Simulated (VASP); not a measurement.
Consider the following.

```xyz
2
Lattice="0.0000 2.2920 2.2920 2.2920 0.0000 2.2920 2.2920 2.2920 0.0000" Properties=species:S:1:pos:R:3 pbc="T T T"
C      0.0000     0.0000     0.0000
W      2.2920     2.2920     2.2920
```

Computed with PBE GGA, VASP's PBE PAW potentials (set 64) (plane waves; VASP). Numerical set-up: 400 eV cut-off, 6×6×6 Γ-centred mesh, Fermi-Dirac smearing of 0.050 eV, potentials C W_sv.

At this cut-off the stress carries a Pulay error, which pulls relaxed volumes low.

Question: Give the stress tensor in GPa (positive for a compressed cell).

Answer: 
```
-36.94    0.00    0.00
  0.00  -36.94    0.00
  0.00    0.00  -36.94
```
The pressure is its mean diagonal, -36.94 GPa.

The structure was generated: WC was put into an ordered model structure, which need not be its known phase. The cell was not relaxed at this level. The k-mesh is coarse (spacing up to 0.40 per Å, 2π included), so the numbers may not be converged in it. VASP warned that the highest band is occupied, so more bands are needed.
